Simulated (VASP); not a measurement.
# WSeS in VASP: single point with PBEsol

Aim: the single point of WSeS with PBEsol.

Program: VASP 6.6.1. These are calculated values, not measurements. Logs are shortened: lines on timing, memory, paths and dates and some standing lists are left out, and cuts for length are marked.

## 1. The cell of the first run

The cell holds a sheet with vacuum, 3 atoms: a = 3.207 Å, b = 3.207 Å, c = 30.200 Å, α = 90.00°, β = 90.00°, γ = 120.00°.

## 2. Single point, PBEsol

Contents of INCAR:

```
SYSTEM = WSeS
ALGO = Normal
DIPOL = 0.5 0.5 0.284
EDIFF = 1E-6
ENCUT = 400
GGA = PS
GGA_COMPAT = .False.
IDIPOL = 3
ISIF = 2
ISMEAR = 0
LASPH = .True.
LCHARG = .False.
LDIPOL = .True.
LREAL = .False.
LWAVE = .False.
NBANDS = 20
NELM = 120
NELMDL = -8
PREC = Accurate
SIGMA = 0.03
```

Contents of KPOINTS:

```
k-points
0
Gamma
  12 12 1
  0 0 0
```

Contents of POSCAR:

```
WSeS
1.0
    3.2070587018      0.0000000000      0.0000000000
   -1.6035293509      2.7773943072      0.0000000000
    0.0000000000      0.0000000000     30.1999999990
S W Se
1 1 1
Direct
    0.6666666667      0.3333333333      0.2313144756
    0.3333333333      0.6666666667      0.2820881781
    0.6666666667      0.3333333333      0.3385841013
```

Potentials or basis: VASP PAW PBE potentials, release 64 (S, W_sv, Se).

On the command line:

```bash
> cat potpaw_PBE.64/S/POTCAR potpaw_PBE.64/W_sv/POTCAR potpaw_PBE.64/Se/POTCAR > POTCAR
> mpirun -np 1 vasp_std > vasp.out
```

OUTCAR:

```text
SYSTEM = WSeS
   EDIFF = 1E-6
   ENCUT = 400
   GGA = PS
   ISIF = 2
   ISMEAR = 0
   LASPH = .True.
   LREAL = .False.
   NELM = 120
   NELMDL = -8
   PREC = Accurate

 ion  position               nearest neighbor table
   1  0.667  0.333  0.231-   2 2.40   2 2.40   2 2.40
   2  0.333  0.667  0.282-   1 2.40   1 2.40   1 2.40   3 2.52   3 2.52   3 2.52
   3  0.667  0.333  0.339-   2 2.52   2 2.52   2 2.52

  LATTYP: Found a hexagonal cell.
 ALAT       =     3.2070587018
 C/A-ratio  =     9.4167281634

  Lattice vectors:

 A1 = (   3.2070587018,   0.0000000000,   0.0000000000)
 A2 = (  -1.6035293509,   2.7773943072,   0.0000000000)
 A3 = (   0.0000000000,   0.0000000000,  30.1999999990)

Analysis of symmetry for initial positions (statically):
=====================================================================
 Subroutine PRICEL returns:
 Original cell was already a primitive cell.

 Routine SETGRP: Setting up the symmetry group for a
 hexagonal supercell.

 Subroutine GETGRP returns: Found  6 space group operations
 (whereof  6 operations were pure point group operations)
 out of a pool of 24 trial point group operations.

The static configuration has the point symmetry C_3v.

Analysis of symmetry for dynamics (positions and initial velocities):
=====================================================================
 Subroutine PRICEL returns:
 Original cell was already a primitive cell.

 Routine SETGRP: Setting up the symmetry group for a
 hexagonal supercell.

 Subroutine GETGRP returns: Found  6 space group operations
 (whereof  6 operations were pure point group operations)
 out of a pool of 24 trial point group operations.

The dynamic configuration has the point symmetry C_3v.

 Subroutine INISYM returns: Found  6 space group operations
 (whereof  6 operations are pure point group operations),
 and found     1 'primitive' translations

----------------------------------------------------------------------------------------

                                     Primitive cell

  volume of cell :     268.9995

  direct lattice vectors                    reciprocal lattice vectors
     3.207058702  0.000000000  0.000000000     0.311812191  0.180024852  0.000000000
    -1.603529351  2.777394307  0.000000000     0.000000000  0.360049705  0.000000000
     0.000000000  0.000000000 30.199999999     0.000000000  0.000000000  0.033112583

[... 81 lines left out ...]
   EDIFFG = 0.1E-04   stopping-criterion for IOM
   NSW    =      0    number of steps for IOM
   IBRION =     -1    ionic relax: 0-MD 1-quasi-New 2-CG
   NFREE  =      0    steps in history (QN), initial steepest desc. (CG)
   ISIF   =      2    stress and relaxation
   ISYM   =      2    0-nonsym 1-usesym 2-fastsym
   POTIM  = 0.5000    time-step for ionic-motion
   TEBEG  =    0.0;   TEEND  =   0.0 temperature during run
   PSTRESS=    0.0 pullay stress
   NELECT =      26.0000    total number of electrons
   NUPDOWN=      -1.0000    fix difference up-down
   EMIN   =  10.00;   EMAX   =-10.00  energy-range for DOS
   EFERMI =   0.00;   METHOD = LEGACY
   ISMEAR =     0;   SIGMA  =   0.03  broadening in eV -4-tet -1-fermi 0-gaus
   EFERMI_NEDOS =   21; number of points for ismear=-14 and -15
   IALGO  =     38    algorithm
   IMIX   =      4    mixing-type and parameters
     AMIX     =   0.40;   BMIX     =  1.00
     AMIX_MAG =   1.60;   BMIX_MAG =  1.00
  volume/ion in A,a.u.               =      89.67       605.10
  Fermi-wavevector in a.u.,A,eV,Ry     =   0.751304  1.419758  7.679906  0.564457
  Thomas-Fermi vector in A             =   1.848254
   LORBIT       =      0    0 simple, 1 ext, 2 COOP (PROOUT), +10 PAW based schemes
   GGA     = PS    functional components
   LHFCALC =     F    Hartree Fock is set to
   AEXX    =    0.0000 exact exchange contribution
   IVDW    =     0    specifies the selected vdW correction
   LEPSILON=     F    determine dielectric tensor
   LRPA    =     F    only Hartree local field effects (RPA)
 non-spin polarized calculation
 Gauss-broadening in eV      SIGMA  =   0.03
  energy-cutoff  :      400.00
  volume of cell :      269.00
 maximum number of plane-waves:      4928
 NGX is ok and might be reduce to    24
   NGX = 11   NGY = 11   NGZ = 99

 number of electron      26.0000001 magnetization

 dipolmoment           0.000000      0.000000     -0.033393 electrons x Angstroem

 Free energy of the ion-electron system (eV)
  ---------------------------------------------------
  ext. energy  EPLUGINS =         0.00000000
  ---------------------------------------------------
  free energy    TOTEN  =       -24.21273238 eV

  energy without entropy =      -24.21273238  energy(sigma->0) =      -24.21273238

 E-fermi :  -2.6729     XC(G=0):  -2.6561

 val. band max:       -2.9756632489   @ k =   0.3333   0.3333   0.0000
 cond. band min:      -1.1490221881   @ k =   0.1667   0.1667   0.0000
 fundamental gap:      1.8266410608
 Fermi energy:        -2.6728511150

 k-point     1 :       0.0000    0.0000    0.0000
  band No.  band energies     occupation
      1     -76.8696      2.00000
      2     -41.1432      2.00000
      3     -40.9683      2.00000
      4     -40.9683      2.00000
      5     -17.8982      2.00000
      6     -16.3251      2.00000
[... 426 lines left out ...]
     19       3.9215      0.00000
     20       6.1942      0.00000

------------------------ aborting loop because EDIFF is reached ----------------------------------------

 vacuum level on the upper side and lower side of the slab       (xc-potential included)        -0.339         0.326

  FORCE on cell =-STRESS in cart. coord.  units (eV):
  Direction    XX          YY          ZZ          XY          YZ          ZX
  --------------------------------------------------------------------------------------
  -------------------------------------------------------------------------------------
  Total        0.0818700      0.0818700      0.1178164      0.0000000      0.0000000      0.0000000
  in kB        0.4876229      0.4876229      0.7017215      0.0000000      0.0000000      0.0000000
  external PRESSURE =       0.5589891 kB  Pullay stress =       0.0000000 kB

 VOLUME and BASIS-vectors are now :
 -----------------------------------------------------------------------------
  energy-cutoff  :      400.00
  volume of cell :      269.00
      direct lattice vectors                 reciprocal lattice vectors
     3.207058702  0.000000000  0.000000000     0.311812191  0.180024852  0.000000000
    -1.603529351  2.777394307  0.000000000     0.000000000  0.360049705  0.000000000
     0.000000000  0.000000000 30.199999999     0.000000000  0.000000000  0.033112583

 POSITION                                       TOTAL-FORCE (eV/Angst)
 -----------------------------------------------------------------------------------
      1.60353      0.92580      6.98570         0.000000      0.000000     -0.023598
     -0.00000      1.85160      8.51906        -0.000000     -0.000000     -0.039537
      1.60353      0.92580     10.22524        -0.000000     -0.000000      0.063136
 -----------------------------------------------------------------------------------
    total drift:                                0.000000     -0.000000     -0.000527

  FREE ENERGIE OF THE ION-ELECTRON SYSTEM (eV)
  ---------------------------------------------------
  free  energy   TOTEN  =       -24.2127323827 eV

  energy  without entropy=      -24.2127323827  energy(sigma->0) =      -24.21273238

 vacuum level on the upper side and lower side of the slab         2.125         2.803
```

stdout:

```text
POSCAR found type information on POSCAR S W Se
 POSCAR found :  3 types and       3 ions
 scaLAPACK will be used
 -----------------------------------------------------------------------------
|                                                                             |
|                                                                             |
|     You enforced a specific xc type in the INCAR file but a different       |
|     I HOPE YOU KNOW WHAT YOU ARE DOING!                                     |
|                                                                             |
 -----------------------------------------------------------------------------

 LDA part: xc-table for (Slater+PW92), standard interpolation
 POSCAR, INCAR and KPOINTS ok, starting setup
 FFT: planning ... GRIDC
 FFT: planning ... GRID_SOFT
 FFT: planning ... GRID
 WAVECAR not read
 entering main loop
```

Run time: 2.3 min. Hardware: 1 thread of Intel Xeon 8481C, shared host; peak memory 0.36 GiB.

What came out:

```yaml
Free_energy: -24.2127 eV
Largest_force: 0.063 eV/Å
Band_gap_on_the_k_mesh: 1.83 eV
```

Forces on the atoms (eV/Å):
```
S    0.000  0.000 -0.024
W    0.000  0.000 -0.040
Se   0.000  0.000  0.063
```

Caveat: the PAW data sets were made with another functional, which shifts forces and pressure a little; spin-orbit coupling is left out, which moves the levels of the heavy elements.
